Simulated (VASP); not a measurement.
## P (relaxed from the layer:graphite structure): computed properties

Computed with PBEsol GGA, VASP's PBE PAW potentials (set 64) (plane waves; VASP 6.6.1).

- space group: P6/mmm (191)
- cell: a = 3.874 Å, b = 3.874 Å, c = 14.645 Å, α = 90.00°, β = 90.00°, γ = 120.00°
- band gap (over mesh and band path): none (metal, semimetal or under 0.01 eV)

```xyz
2
Lattice="3.8743 0.0000 0.0000 -1.9371 3.3552 0.0000 0.0000 0.0000 14.6448" Properties=species:S:1:pos:R:3 pbc="T T T"
P      0.0000     0.0000     7.3224
P      1.9371     1.1184     7.3224
```

The cell holds vacuum, so volume and density refer to the whole cell. The cell holds a wide vacuum, so values per volume refer to the whole cell.

The cell is a hypothetical flat honeycomb sheet of phosphorus with vacuum. Symmetry kept it flat in the relaxation. Phosphorene sheets are buckled or puckered and semiconducting, so the missing gap belongs to the flat sheet only. The length c only sets the vacuum and is no property of the sheet.
